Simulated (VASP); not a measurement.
# NaYMo2 (P4/mbm) in VASP: single point with PBE

Aim: the single point of NaYMo2 with PBE.

Everything below comes from runs of VASP 6.6.1. Logs are shortened: lines on timing, memory, paths and dates and some standing lists are left out, and cuts for length are marked.

## Step 1: The cell of the first run

Symmetry: P4/mbm, No. 127, tetragonal system. The conventional cell has a = 5.538 Å, b = 5.538 Å, c = 5.068 Å, α = 90.00°, β = 90.00°, γ = 90.00°. Mo (site symmetry m2m) has 5 Mo at 2.77 to 3.67 Å and 4 Y at 3.13 to 3.28 Å and 4 Na at 3.20 Å within 3.7 Å. Y (site symmetry mmm) has 4 Na at 2.77 Å and 8 Mo at 3.13 to 3.28 Å within 3.6 Å. Na (site symmetry 4/m) has 4 Y at 2.77 Å and 8 Mo at 3.20 Å within 3.6 Å.

## Step 2: Single point, PBE

INCAR

```
SYSTEM = NaYMo2
ALGO = Normal ; EDIFF = 1E-7
ENCUT = 520 ; GGA = PE
ISIF = 2 ; ISMEAR = -1
LASPH = .TRUE. ; LCHARG = .FALSE.
LREAL = .FALSE. ; LWAVE = .FALSE.
NBANDS = 56 ; NELM = 60
PREC = Accurate ; SIGMA = 0.05
```

KPOINTS

```
k-points
0
G
  4 4 6
  0 0 0
```

POSCAR

```
NaYMo2
1.0
    5.5383291367      0.0000000000      0.0000000000
    0.0000000000      5.5383291367      0.0000000000
    0.0000000000      0.0000000000      5.0682638587
Mo Y Na
4 2 2
Direct
    0.2344783613      0.2655216387      0.5000017641
    0.2655216387      0.7655216387      0.4999982359
    0.7344783613      0.2344783613      0.4999982359
    0.7655216387      0.7344783613      0.5000017641
    0.0000000000      0.5000000000     -0.0000019310
    0.5000000000      0.0000000000      1.0000019310
    0.5000000000      0.5000000000      0.0000000000
    0.0000000000      0.0000000000      0.0000000000
```

Potentials or basis: VASP PAW PBE potentials, release 64 (Mo_sv, Y_sv, Na_pv).

Launch:

```bash
cat potpaw_PBE.64/Mo_sv/POTCAR potpaw_PBE.64/Y_sv/POTCAR potpaw_PBE.64/Na_pv/POTCAR > POTCAR
mpirun -np 1 vasp_std > vasp.out
```

OUTCAR:

```text
SYSTEM = NaYMo2
   EDIFF = 1E-7
   ENCUT = 520
   GGA = PE
   ISIF = 2
   ISMEAR = -1
   LASPH = .TRUE.
   LREAL = .FALSE.
   NELM = 60
   PREC = Accurate

 ion  position               nearest neighbor table
   1  0.234  0.266  0.500-   2 2.77   3 2.77   2 2.77   3 2.77   5 3.13   5 3.13   6 3.28   6 3.28

   2  0.266  0.766  0.500-   1 2.77   4 2.77   1 2.77   4 2.77   6 3.13   6 3.13   5 3.28   5 3.28

   3  0.734  0.234  0.500-   1 2.77   4 2.77   4 2.77   1 2.77   6 3.13   6 3.13   5 3.28   5 3.28

   4  0.766  0.734  0.500-   2 2.77   3 2.77   3 2.77   2 2.77   5 3.13   5 3.13   6 3.28   6 3.28

   5  0.000  0.500  1.000-   7 2.77   8 2.77   8 2.77   7 2.77   1 3.13   4 3.13   1 3.13   4 3.13
                             3 3.28   2 3.28   3 3.28   2 3.28   6 3.92   6 3.92   6 3.92   6 3.92
   6  0.500  0.000  0.000-   7 2.77   8 2.77   7 2.77   8 2.77   2 3.13   3 3.13   2 3.13   3 3.13
                             1 3.28   4 3.28   1 3.28   4 3.28   5 3.92   5 3.92   5 3.92   5 3.92
   7  0.500  0.500  0.000-   5 2.77   6 2.77   6 2.77   5 2.77
   8  0.000  0.000  0.000-   5 2.77   6 2.77   5 2.77   6 2.77

  LATTYP: Found a simple tetragonal cell.
 ALAT       =     5.5383291367
 C/A-ratio  =     0.9151250736

  Lattice vectors:

 A1 = (   5.5383291367,   0.0000000000,   0.0000000000)
 A2 = (   0.0000000000,   5.5383291367,   0.0000000000)
 A3 = (   0.0000000000,   0.0000000000,   5.0682638587)

Analysis of symmetry for initial positions (statically):
=====================================================================
 Subroutine PRICEL returns:
 Original cell was already a primitive cell.

 Routine SETGRP: Setting up the symmetry group for a
 simple tetragonal supercell.

 Subroutine GETGRP returns: Found 16 space group operations
 (whereof  8 operations were pure point group operations)
 out of a pool of 16 trial point group operations.

The static configuration has the point symmetry C_4h.
 The point group associated with its full space group is D_4h.

Analysis of symmetry for dynamics (positions and initial velocities):
=====================================================================
 Subroutine PRICEL returns:
 Original cell was already a primitive cell.

 Routine SETGRP: Setting up the symmetry group for a
 simple tetragonal supercell.

 Subroutine GETGRP returns: Found 16 space group operations
 (whereof  8 operations were pure point group operations)
 out of a pool of 16 trial point group operations.

The dynamic configuration has the point symmetry C_4h.
 The point group associated with its full space group is D_4h.

 Subroutine INISYM returns: Found 16 space group operations
 (whereof  8 operations are pure point group operations),
 and found     1 'primitive' translations

----------------------------------------------------------------------------------------

                                     Primitive cell

  volume of cell :     155.4593

  direct lattice vectors                    reciprocal lattice vectors
     5.538329137  0.000000000  0.000000000     0.180559872  0.000000000  0.000000000
     0.000000000  5.538329137  0.000000000     0.000000000  0.180559872  0.000000000
     0.000000000  0.000000000  5.068263859     0.000000000  0.000000000  0.197306223

  length of vectors
     5.538329137  5.538329137  5.068263859     0.180559872  0.180559872  0.197306223

  position of ions in fractional coordinates (direct lattice)
     0.234478361  0.265521639  0.500001764
     0.265521639  0.765521639  0.499998236
     0.734478361  0.234478361  0.499998236
     0.765521639  0.734478361  0.500001764
     0.000000000  0.500000000  0.999998069
     0.500000000  0.000000000  0.000001931
     0.500000000  0.500000000  0.000000000
     0.000000000  0.000000000  0.000000000

  ion indices of the primitive-cell ions
   primitive index   ion index
                 1           1
                 2           2
                 3           3
                 4           4
                 5           5
                 6           6
                 7           7
                 8           8

----------------------------------------------------------------------------------------

 KPOINTS: k-points

Automatic generation of k-mesh.
 Grid dimensions read from file:
 generate k-points for:    4    4    6

 Generating k-lattice:

  Cartesian coordinates                     Fractional coordinates (reciprocal lattice)
     0.045139968  0.000000000  0.000000000     0.250000000  0.000000000  0.000000000
     0.000000000  0.045139968  0.000000000     0.000000000  0.250000000  0.000000000
     0.000000000  0.000000000  0.032884371     0.000000000  0.000000000  0.166666667

  Length of vectors
     0.045139968  0.045139968  0.032884371

  Shift w.r.t. Gamma in fractional coordinates (k-lattice)
     0.000000000  0.000000000  0.000000000

 Subroutine IBZKPT returns following result:
 ===========================================

 Found     24 irreducible k-points:

 Following reciprocal coordinates:
            Coordinates               Weight
  0.000000  0.000000  0.000000      1.000000
  0.250000  0.000000  0.000000      4.000000
  0.500000  0.000000  0.000000      2.000000
  0.250000  0.250000  0.000000      4.000000
  0.500000  0.250000  0.000000      4.000000
  0.500000  0.500000  0.000000      1.000000
[... 16 lines left out ...]
  0.500000  0.250000  0.500000      4.000000
  0.500000  0.500000  0.500000      1.000000
   k-points           NKPTS =     24   k-points in BZ     NKDIM =     24   number of bands    NBANDS=     56
   number of dos      NEDOS =    301   number of ions     NIONS =      8
   total plane-waves  NPLWV =  70560
   dimension x,y,z NGX =    42 NGY =   42 NGZ =   40
   dimension x,y,z NGXF=    84 NGYF=   84 NGZF=   80
   ions per type =               4   2   2
   NGX,Y,Z   is equivalent  to a cutoff of  12.61, 12.61, 13.12 a.u.
   NGXF,Y,Z  is equivalent  to a cutoff of  25.21, 25.21, 26.24 a.u.
 SYSTEM =  NaYMo2
   PREC   = accura    normal or accurate (medium, high low for compatibility)
   ISTART =      0    job   : 0-new  1-cont  2-samecut
   ICHARG =      2    charge: 1-file 2-atom 10-const
   ISPIN  =      1    spin polarized calculation?
   LNONCOLLINEAR =      F non collinear calculations
   LSORBIT =      F    spin-orbit coupling
   LASPH  =      T    aspherical Exc in radial PAW
   ENCUT  =  520.0 eV  38.22 Ry    6.18 a.u.  10.30 10.30  9.42*2*pi/ulx,y,z
   NELM   =     60;   NELMIN=  2; NELMDL= -5     # of ELM steps
   EDIFF  = 0.1E-06   stopping-criterion for ELM
   LREAL  =      F    real-space projection
   EDIFFG = 0.1E-05   stopping-criterion for IOM
   NSW    =      0    number of steps for IOM
   IBRION =     -1    ionic relax: 0-MD 1-quasi-New 2-CG
   NFREE  =      0    steps in history (QN), initial steepest desc. (CG)
   ISIF   =      2    stress and relaxation
   ISYM   =      2    0-nonsym 1-usesym 2-fastsym
   POTIM  = 0.5000    time-step for ionic-motion
   TEBEG  =    0.0;   TEEND  =   0.0 temperature during run
   PSTRESS=    0.0 pullay stress
   NELECT =      92.0000    total number of electrons
   NUPDOWN=      -1.0000    fix difference up-down
   EMIN   =  10.00;   EMAX   =-10.00  energy-range for DOS
   EFERMI =   0.00;   METHOD = LEGACY
   ISMEAR =    -1;   SIGMA  =   0.05  broadening in eV -4-tet -1-fermi 0-gaus
   EFERMI_NEDOS =   21; number of points for ismear=-14 and -15
   IALGO  =     38    algorithm
   IMIX   =      4    mixing-type and parameters
     AMIX     =   0.40;   BMIX     =  1.00
     AMIX_MAG =   1.60;   BMIX_MAG =  1.00
  volume/ion in A,a.u.               =      19.43       131.14
  Fermi-wavevector in a.u.,A,eV,Ry     =   1.374459  2.597351 25.703285  1.889138
  Thomas-Fermi vector in A             =   2.499884
   LORBIT       =      0    0 simple, 1 ext, 2 COOP (PROOUT), +10 PAW based schemes
   GGA     = PE    functional components
   LHFCALC =     F    Hartree Fock is set to
   AEXX    =    0.0000 exact exchange contribution
   IVDW    =     0    specifies the selected vdW correction
   LEPSILON=     F    determine dielectric tensor
   LRPA    =     F    only Hartree local field effects (RPA)
 non-spin polarized calculation
  energy-cutoff  :      520.00
  volume of cell :      155.46
 maximum number of plane-waves:      4215
 NGX is ok and might be reduce to    42
   NGX = 21   NGY = 21   NGZ = 19

 number of electron      92.0000008 magnetization

 Free energy of the ion-electron system (eV)
  ---------------------------------------------------
  ext. energy  EPLUGINS =         0.00000000
  ---------------------------------------------------
  free energy    TOTEN  =       -52.94751369 eV

  energy without entropy =      -52.90341118  energy(sigma->0) =      -52.92546243

 E-fermi :   6.7358     XC(G=0): -11.1847

 val. band max:        6.7184886890   @ k =   0.2500   0.0000   0.5000
 cond. band min:       6.7413760979   @ k =   0.5000   0.5000   0.1667
 fundamental gap:      0.0228874089
 Fermi energy:         6.7358036404

 k-point     1 :       0.0000    0.0000    0.0000
  band No.  band energies     occupation
      1     -53.8960      2.00000
      2     -53.8018      2.00000
      3     -53.8018      2.00000
      4     -53.7113      2.00000
      5     -35.4721      2.00000
      6     -35.4584      2.00000
[... 48 lines left out ...]
     55       9.0303      0.00000
     56       9.8322      0.00000

 k-point     2 :       0.2500    0.0000    0.0000
  band No.  band energies     occupation
      1     -53.8823      2.00000
      2     -53.8157      2.00000
      3     -53.7886      2.00000
      4     -53.7246      2.00000
      5     -35.4704      2.00000
      6     -35.4607      2.00000
[... 48 lines left out ...]
     55       9.3773      0.00000
     56       9.4766      0.00000
[... 1237 lines left out ...]
     55       8.5874      0.00000
     56       8.5874      0.00000

 k-point    24 :       0.5000    0.5000    0.5000
  band No.  band energies     occupation
      1     -53.8034      2.00000
      2     -53.8034      2.00000
      3     -53.8029      2.00000
      4     -53.8029      2.00000
      5     -35.4669      2.00000
      6     -35.4669      2.00000
[... 48 lines left out ...]
     55       7.9870      0.00000
     56       7.9870      0.00000

------------------------ aborting loop because EDIFF is reached ----------------------------------------

  FORCE on cell =-STRESS in cart. coord.  units (eV):
  Direction    XX          YY          ZZ          XY          YZ          ZX
  --------------------------------------------------------------------------------------
  -------------------------------------------------------------------------------------
  Total        0.1169326      0.1169326      0.0049183      0.0000000     -0.0000000      0.0000000
  in kB        1.2051178      1.2051178      0.0506884      0.0000000     -0.0000000      0.0000000
  external PRESSURE =       0.8203080 kB  Pullay stress =       0.0000000 kB

 VOLUME and BASIS-vectors are now :
 -----------------------------------------------------------------------------
  energy-cutoff  :      520.00
  volume of cell :      155.46
      direct lattice vectors                 reciprocal lattice vectors
     5.538329137  0.000000000  0.000000000     0.180559872  0.000000000  0.000000000
     0.000000000  5.538329137  0.000000000     0.000000000  0.180559872  0.000000000
     0.000000000  0.000000000  5.068263859     0.000000000  0.000000000  0.197306223

 POSITION                                       TOTAL-FORCE (eV/Angst)
 -----------------------------------------------------------------------------------
      1.29862      1.47055      2.53414        -0.001412      0.001412      0.000000
      1.47055      4.23971      2.53412         0.001412      0.001412      0.000000
      4.06778      1.29862      2.53412        -0.001412     -0.001412      0.000000
      4.23971      4.06778      2.53414         0.001412     -0.001412      0.000000
      0.00000      2.76916      5.06825         0.000000      0.000000      0.000000
      2.76916      0.00000      0.00001         0.000000      0.000000      0.000000
      2.76916      2.76916      0.00000         0.000000      0.000000      0.000000
      0.00000      0.00000      0.00000         0.000000      0.000000      0.000000
 -----------------------------------------------------------------------------------
    total drift:                               -0.000000     -0.000000      0.000000

  FREE ENERGIE OF THE ION-ELECTRON SYSTEM (eV)
  ---------------------------------------------------
  free  energy   TOTEN  =       -52.9475136881 eV

  energy  without entropy=      -52.9034111802  energy(sigma->0) =      -52.92546243
```

Wall time 6.6 min (1 thread of Intel Xeon Platinum 8259CL at 2.50GHz (Skylake/Cascade Lake), shared host); peak memory 0.37 GiB.

Results:

```yaml
Free_energy: -52.9475 eV
Pressure: 0.1 GPa
Band_gap_on_the_k_mesh: zero (bands 46 and 47 overlap by 1.26 eV)
```

Stress tensor (GPa, compression positive):
```
0.12 0.00 0.00
0.00 0.12 0.00
0.00 0.00 0.01
```

The gap in the log of VASP goes by the Fermi energy; the results here count the filled bands.